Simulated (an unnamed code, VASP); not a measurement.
**MgCO2 in VASP and in the unnamed code**

INCAR

```
SYSTEM = MgCO2
ALGO = Fast ; DIPOL = 0.5 0.5 0.328
EDIFF = 1E-7 ; ENCUT = 520
GGA = PE ; IDIPOL = 3
ISIF = 2 ; ISMEAR = 0
IVDW = 12 ; LASPH = .True.
LCHARG = .True. ; LDIPOL = .True.
LELF = .True. ; LREAL = .False.
LVACPOTAV = .True. ; LVHAR = .True.
LWAVE = .False. ; NBANDS = 17
NELM = 100 ; PREC = Accurate
SIGMA = 0.05
```

KPOINTS

```
k-points
0
Gamma
  9 9 1
  0 0 0
```

Contents of POSCAR:

```
MgCO2
1.0
    3.2945171172      0.0000000000      0.0000000000
   -1.6472585586      2.8531355167      0.0000000000
    0.0000000000      0.0000000000     19.1500000000
Mg O C
1 2 1
Direct
    0.3333333333      0.6666666667      0.2088772846
    0.6666666667      0.3333333333      0.2088772846
    1.0000000000      1.0000000000      0.4177545692
    1.0000000000      1.0000000000      0.4778067885
```

Input for the unnamed code:

```yaml
crystal:
  lattice:
    - [3.2945171172, 0.0, 0.0]
    - [-1.6472585586, 2.8531355167, 0.0]
    - [0.0, 0.0, 19.15]
  atoms:
    - { symbol: Mg, position: [0.3333333333, 0.6666666667, 0.2088772846] }
    - { symbol: O, position: [0.6666666667, 0.3333333333, 0.2088772846] }
    - { symbol: O, position: [1.0, 1.0, 0.4177545692] }
    - { symbol: C, position: [1.0, 1.0, 0.4778067885] }
basis:
  ecutwfc: 420
kpoints:
  mp_grid: { grid: [9, 9, 1] }
hamiltonian:
  xc: pbe
  pseudopotentials: { kind: paw, paw: { folder: soft_1 } }
  dispersion: d3bj
scf:
  occupations: { method: gaussian, width: 0.05 }
output:
  forces: true
  eigenvalues: true
efield:
  axis: 3
  dipole_correction: true
  ramp_width: 0.04
```

Alike in both runs: task single point; functional PBE; dispersion D3(BJ); k mesh 9 × 9 × 1; occupations gaussian, width 0.05 eV; no spin polarisation.

|  | VASP | unnamed code |
| --- | --- | --- |
| version | VASP 6.6.1 | unnamed code |
| potentials or method | VASP PAW PBE potentials, release 64 (Mg, O, C) | scalar-relativistic, plane waves, PAW |
| plane-wave cutoff (eV) | 520 | 420 |
| valence electrons in the cell | 18 | 26 |

|  | VASP | unnamed code | unnamed code less VASP |
| --- | --- | --- | --- |
| gap on the k mesh at the Fermi level (eV) | 1.84 | 1.89 | +0.057 |
| least direct gap on the mesh (eV) | 1.93 | 1.99 | +0.056 |
| rms of the force components (eV/Å) | 0.296 | 0.627 | +0.3306 |

Atom by atom the forces differ by 0.331 eV/Å (rms over components). One of these differences is far larger than is usual between the two programs; its cause wasn't traced. With one functional, cell and mesh, what is left measures potentials, basis and numerics. The two sets of potentials don't hold the same shells in valence.

Caveats: the standard files for N, O and F lose accuracy on very short bonds.

Cost of the runs:

|  | VASP | unnamed code |
| --- | --- | --- |
| wall time | not given | 5.3 s |
| run on | 1 core | 1 thread |
| processor | Intel Xeon Platinum 8259CL (Skylake/Cascade Lake) | Intel Xeon Platinum 8259CL (Skylake/Cascade Lake) |
| launch command | `mpirun -np 1 vasp_std > vasp.out` | `dft run input.yaml --threads 1 --pin off --max-ram 3072MiB --backend cpu --events-out ev --progress --plain --runs-dir out` |

Each run was timed once on a shared host, so it is rough. A run may also have computed things that aren't shown. The unnamed code was a development build. These times show the scale of the cost.
